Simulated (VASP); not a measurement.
# MoSeS in VASP: single point with PBEsol+D4

Aim: the single point of MoSeS with PBEsol+D4.

Program: VASP 6.6.1. These are calculated values, not measurements. Logs are shortened: lines on timing, memory, paths and dates and some standing lists are left out, and cuts for length are marked.

## Step 1: The structure

The cell holds a slab with vacuum, 3 atoms: a = 3.218 Å, b = 3.218 Å, c = 24.760 Å, α = 90.00°, β = 90.00°, γ = 120.00°.

The cell was built by a generator and needn't be a form met in nature.

## Step 2: Single point, PBEsol+D4

Contents of INCAR:

```
SYSTEM = MoSeS
  PREC = Accurate
  ENCUT = 520
  EDIFF = 1E-6
  ISMEAR = 0
  SIGMA = 0.04
  LREAL = .False.
  LASPH = .True.
  NELM = 100
  ALGO = Fast
  ISIF = 2
  LWAVE = .False.
  LCHARG = .False.
  LDIPOL = .True.
  IDIPOL = 3
  DIPOL = 0.5 0.5 0.625
  GGA = PS
  IVDW = 13
  NBANDS = 20
```

Contents of KPOINTS:

```
regular mesh
0
Gamma
  12 12 1
  0 0 0
```

Contents of POSCAR:

```
MoSeS
1.0
    3.2176710955      0.0000000000      0.0000000000
   -1.6088355478      2.7865849097      0.0000000000
    0.0000000000      0.0000000000     24.7600000000
S Mo Se
1 1 1
Direct
    0.3333333333      0.6666666667      0.5616743389
    0.6666666667      0.3333333333      0.6229610194
    0.3333333333      0.6666666667      0.6911424796
```

Potentials or basis: VASP PAW PBE potentials, release 64 (S, Mo_sv, Se).

Started as:

```sh
> cat potpaw_PBE.64/S/POTCAR potpaw_PBE.64/Mo_sv/POTCAR potpaw_PBE.64/Se/POTCAR > POTCAR
> mpirun -np 1 vasp_std > vasp.out
```

OUTCAR:

```text
SYSTEM = MoSeS
   PREC = Accurate
   ENCUT = 520
   EDIFF = 1E-6
   ISMEAR = 0
   LREAL = .False.
   LASPH = .True.
   NELM = 100
   ISIF = 2
   GGA = PS
   IVDW = 13

 ion  position               nearest neighbor table
   1  0.333  0.667  0.562-   2 2.40   2 2.40   2 2.40
   2  0.667  0.333  0.623-   1 2.40   1 2.40   1 2.40   3 2.51   3 2.51   3 2.51
   3  0.333  0.667  0.691-   2 2.51   2 2.51   2 2.51

  LATTYP: Found a hexagonal cell.
 ALAT       =     3.2176710955
 C/A-ratio  =     7.6950065016

  Lattice vectors:

 A1 = (   3.2176710955,   0.0000000000,   0.0000000000)
 A2 = (  -1.6088355478,   2.7865849097,   0.0000000000)
 A3 = (   0.0000000000,   0.0000000000,  24.7600000000)

Analysis of symmetry for initial positions (statically):
=====================================================================
 Subroutine PRICEL returns:
 Original cell was already a primitive cell.

 Routine SETGRP: Setting up the symmetry group for a
 hexagonal supercell.

 Subroutine GETGRP returns: Found  6 space group operations
 (whereof  6 operations were pure point group operations)
 out of a pool of 24 trial point group operations.

The static configuration has the point symmetry C_3v.

Analysis of symmetry for dynamics (positions and initial velocities):
=====================================================================
 Subroutine PRICEL returns:
 Original cell was already a primitive cell.

 Routine SETGRP: Setting up the symmetry group for a
 hexagonal supercell.

 Subroutine GETGRP returns: Found  6 space group operations
 (whereof  6 operations were pure point group operations)
 out of a pool of 24 trial point group operations.

The dynamic configuration has the point symmetry C_3v.

 Subroutine INISYM returns: Found  6 space group operations
 (whereof  6 operations are pure point group operations),
 and found     1 'primitive' translations

----------------------------------------------------------------------------------------

                                     Primitive cell

  volume of cell :     222.0059

  direct lattice vectors                    reciprocal lattice vectors
     3.217671096  0.000000000  0.000000000     0.310783784  0.179431102  0.000000000
    -1.608835548  2.786584910  0.000000000     0.000000000  0.358862203  0.000000000
     0.000000000  0.000000000 24.760000000     0.000000000  0.000000000  0.040387722

  length of vectors
     3.217671096  3.217671096 24.760000000     0.358862203  0.358862203  0.040387722

  position of ions in fractional coordinates (direct lattice)
     0.333333333  0.666666667  0.561674339
     0.666666667  0.333333333  0.622961019
     0.333333333  0.666666667  0.691142480

  ion indices of the primitive-cell ions
   primitive index   ion index
                 1           1
                 2           2
                 3           3

----------------------------------------------------------------------------------------

 KPOINTS: regular mesh

Automatic generation of k-mesh.
 Grid dimensions read from file:
 generate k-points for:   12   12    1

 Generating k-lattice:

  Cartesian coordinates                     Fractional coordinates (reciprocal lattice)
     0.025898649  0.014952592  0.000000000     0.083333333  0.000000000  0.000000000
     0.000000000  0.029905184  0.000000000     0.000000000  0.083333333  0.000000000
     0.000000000  0.000000000  0.040387722     0.000000000  0.000000000  1.000000000

  Length of vectors
     0.029905184  0.029905184  0.040387722

  Shift w.r.t. Gamma in fractional coordinates (k-lattice)
     0.000000000  0.000000000  0.000000000

 Subroutine IBZKPT returns following result:
 ===========================================

 Found     19 irreducible k-points:

 Following reciprocal coordinates:
            Coordinates               Weight
  0.000000  0.000000  0.000000      1.000000
  0.083333 -0.000000  0.000000      6.000000
  0.166667 -0.000000  0.000000      6.000000
  0.250000  0.000000  0.000000      6.000000
  0.333333 -0.000000  0.000000      6.000000
  0.416667 -0.000000  0.000000      6.000000
[... 11 lines left out ...]
  0.333333  0.250000  0.000000     12.000000
  0.333333  0.333333  0.000000      2.000000
   k-points           NKPTS =     19   k-points in BZ     NKDIM =     19   number of bands    NBANDS=     20
   number of dos      NEDOS =    301   number of ions     NIONS =      3
   total plane-waves  NPLWV = 110592
   dimension x,y,z NGX =    24 NGY =   24 NGZ =  192
   dimension x,y,z NGXF=    48 NGYF=   48 NGZF=  384
   ions per type =               1   1   1
   NGX,Y,Z   is equivalent  to a cutoff of  12.40, 12.40, 12.89 a.u.
   NGXF,Y,Z  is equivalent  to a cutoff of  24.80, 24.80, 25.78 a.u.
 SYSTEM =  MoSeS
   PREC   = accura    normal or accurate (medium, high low for compatibility)
   ISTART =      0    job   : 0-new  1-cont  2-samecut
   ICHARG =      2    charge: 1-file 2-atom 10-const
   ISPIN  =      1    spin polarized calculation?
   LNONCOLLINEAR =      F non collinear calculations
   LSORBIT =      F    spin-orbit coupling
   LASPH  =      T    aspherical Exc in radial PAW
   ENCUT  =  520.0 eV  38.22 Ry    6.18 a.u.   5.98  5.98 46.04*2*pi/ulx,y,z
   NELM   =    100;   NELMIN=  2; NELMDL= -5     # of ELM steps
   EDIFF  = 0.1E-05   stopping-criterion for ELM
[... 8 lines left out ...]
   TEBEG  =    0.0;   TEEND  =   0.0 temperature during run
   PSTRESS=    0.0 pullay stress
   NELECT =      26.0000    total number of electrons
   NUPDOWN=      -1.0000    fix difference up-down
   EMIN   =  10.00;   EMAX   =-10.00  energy-range for DOS
   EFERMI =   0.00;   METHOD = LEGACY
   ISMEAR =     0;   SIGMA  =   0.04  broadening in eV -4-tet -1-fermi 0-gaus
   EFERMI_NEDOS =   21; number of points for ismear=-14 and -15
   IALGO  =     68    algorithm
   IMIX   =      4    mixing-type and parameters
     AMIX     =   0.40;   BMIX     =  1.00
     AMIX_MAG =   1.60;   BMIX_MAG =  1.00
  volume/ion in A,a.u.               =      74.00       499.39
  Fermi-wavevector in a.u.,A,eV,Ry     =   0.800960  1.513596  8.728650  0.641538
  Thomas-Fermi vector in A             =   1.908356
   LORBIT       =      0    0 simple, 1 ext, 2 COOP (PROOUT), +10 PAW based schemes
   GGA     = PS    functional components
   LHFCALC =     F    Hartree Fock is set to
   AEXX    =    0.0000 exact exchange contribution
   IVDW    =    13    specifies the selected vdW correction
   LEPSILON=     F    determine dielectric tensor
   LRPA    =     F    only Hartree local field effects (RPA)
 non-spin polarized calculation
 RMM-DIIS sequential band-by-band and
 Gauss-broadening in eV      SIGMA  =   0.04
  energy-cutoff  :      520.00
  volume of cell :      222.01
 maximum number of plane-waves:      6042
 NGX is ok and might be reduce to    24
   NGX = 11   NGY = 11   NGZ = 93

 dipolmoment           0.000000      0.000000      0.000020 electrons x Angstroem

 number of electron      26.0000000 magnetization

 dipolmoment           0.000000      0.000000     -0.034626 electrons x Angstroem

 Free energy of the ion-electron system (eV)
  ---------------------------------------------------
  ext. energy  EPLUGINS =         0.00000000
  ---------------------------------------------------
  free energy    TOTEN  =       -22.48062544 eV

  energy without entropy =      -22.48062544  energy(sigma->0) =      -22.48062544

 E-fermi :  -2.4454     XC(G=0):  -3.1836

 val. band max:       -2.6204123412   @ k =   0.3333   0.3333   0.0000
 cond. band min:      -0.9728709035   @ k =   0.3333   0.3333   0.0000
 fundamental gap:      1.6475414377
 Fermi energy:        -2.4454248981

 k-point     1 :       0.0000    0.0000    0.0000
  band No.  band energies     occupation
      1     -63.2859      2.00000
      2     -37.4924      2.00000
      3     -37.2687      2.00000
      4     -37.2687      2.00000
      5     -16.9456      2.00000
      6     -15.5635      2.00000
[... 12 lines left out ...]
     19       3.0567      0.00000
     20       3.3111      0.00000

 k-point     2 :       0.0833   -0.0000    0.0000
  band No.  band energies     occupation
      1     -63.2836      2.00000
      2     -37.4877      2.00000
      3     -37.2921      2.00000
      4     -37.2740      2.00000
      5     -16.8430      2.00000
      6     -15.5139      2.00000
[... 12 lines left out ...]
     19       3.2279      0.00000
     20       3.9836      0.00000

 k-point     3 :       0.1667   -0.0000    0.0000
  band No.  band energies     occupation
      1     -63.2776      2.00000
      2     -37.4748      2.00000
      3     -37.3555      2.00000
      4     -37.2885      2.00000
      5     -16.5498      2.00000
      6     -15.3731      2.00000
[... 12 lines left out ...]
     19       3.6232      0.00000
     20       3.7189      0.00000

 k-point     4 :       0.2500    0.0000    0.0000
  band No.  band energies     occupation
      1     -63.2693      2.00000
      2     -37.4571      2.00000
      3     -37.4409      2.00000
      4     -37.3082      2.00000
      5     -16.1111      2.00000
      6     -15.1654      2.00000
[... 12 lines left out ...]
     19       4.2072      0.00000
     20       4.3323      0.00000

 k-point     5 :       0.3333   -0.0000    0.0000
  band No.  band energies     occupation
      1     -63.2610      2.00000
      2     -37.5253      2.00000
      3     -37.4393      2.00000
      4     -37.3278      2.00000
      5     -15.6119      2.00000
      6     -14.9348      2.00000
[... 12 lines left out ...]
     19       4.8146      0.00000
     20       5.0217      0.00000
[... 238 lines left out ...]
      6     -14.5853      2.00000
[... 12 lines left out ...]
     19       6.0611      0.00000
     20       6.5168      0.00000

 k-point    17 :       0.2500    0.2500    0.0000
  band No.  band energies     occupation
      1     -63.2526      2.00000
      2     -37.5461      2.00000
      3     -37.4216      2.00000
      4     -37.4118      2.00000
      5     -15.0546      2.00000
      6     -14.6558      2.00000
[... 12 lines left out ...]
     19       5.4808      0.00000
     20       5.8758      0.00000

 k-point    18 :       0.3333    0.2500    0.0000
  band No.  band energies     occupation
      1     -63.2496      2.00000
      2     -37.5504      2.00000
      3     -37.4456      2.00000
      4     -37.4151      2.00000
      5     -14.8290      2.00000
      6     -14.5365      2.00000
[... 12 lines left out ...]
     19       5.3233      0.00000
     20       6.4723      0.00000

 k-point    19 :       0.3333    0.3333    0.0000
  band No.  band energies     occupation
      1     -63.2485      2.00000
      2     -37.5256      2.00000
      3     -37.4846      2.00000
      4     -37.4127      2.00000
      5     -14.7486      2.00000
      6     -14.4878      2.00000
[... 12 lines left out ...]
     19       4.5938      0.00000
     20       6.8405      0.00000

------------------------ aborting loop because EDIFF is reached ----------------------------------------

 vacuum level on the upper side and lower side of the slab       (xc-potential included)        -0.349         0.335

  DFT-D4 for vdW energy calculation

  Edisp (eV):   -0.53157

  FORCE on cell =-STRESS in cart. coord.  units (eV):
  Direction    XX          YY          ZZ          XY          YZ          ZX
  --------------------------------------------------------------------------------------
  -------------------------------------------------------------------------------------
  Total      -0.82246    -0.82246     0.08584     0.00000     0.00000     0.00000
  in kB      -5.93557    -5.93557     0.61951     0.00000     0.00000     0.00000
  external pressure =       -3.75 kB  Pullay stress =        0.00 kB

 VOLUME and BASIS-vectors are now :
 -----------------------------------------------------------------------------
  energy-cutoff  :      520.00
  volume of cell :      222.01
      direct lattice vectors                 reciprocal lattice vectors
     3.217671096  0.000000000  0.000000000     0.310783784  0.179431102  0.000000000
    -1.608835548  2.786584910  0.000000000     0.000000000  0.358862203  0.000000000
     0.000000000  0.000000000 24.760000000     0.000000000  0.000000000  0.040387722

 POSITION                                       TOTAL-FORCE (eV/Angst)
 -----------------------------------------------------------------------------------
     -0.00000      1.85772     13.90706        -0.000000      0.000000      0.005327
      1.60884      0.92886     15.42451         0.000000      0.000000     -0.066968
     -0.00000      1.85772     17.11269        -0.000000      0.000000      0.061641
 -----------------------------------------------------------------------------------
    total drift:                               -0.000000      0.000000      0.000089

  FREE ENERGIE OF THE ION-ELECTRON SYSTEM (eV)
  ---------------------------------------------------
  free  energy   TOTEN  =       -23.0121907244 eV

  energy  without entropy=      -23.0121907244  energy(sigma->0) =      -23.01219072

 vacuum level on the upper side and lower side of the slab         2.718         3.417
```

Wall time 1.9 min (1 thread of Intel Xeon Platinum 8259CL at 2.50GHz (Skylake/Cascade Lake), shared host); peak memory 0.36 GiB.

Results:

- Free energy: -23.0122 eV
- Largest force: 0.067 eV/Å
- Band gap on the k mesh: 1.65 eV, direct
- Dispersion energy per atom: -0.177 eV

Forces on the atoms (eV/Å):
```
S    0.000  0.000  0.005
Mo   0.000  0.000 -0.067
Se   0.000  0.000  0.062
```

Levels at points of the mesh, in eV from the valence-band top:
```csv
k point,band 9,band 10,band 11,band 12,band 13,band 14,band 15,band 16,band 17,band 18
"(0.00, 0.00, 0.00)",-2.50,-1.91,-1.20,-1.20,-0.01,2.93,2.93,3.31,3.31,4.91
"(0.50, 0.00, 0.00)",-3.96,-3.02,-1.87,-0.70,-0.63,2.20,2.62,3.79,4.36,5.88
```

Caveat: the PAW data sets were made with another functional, which shifts forces and pressure a little.
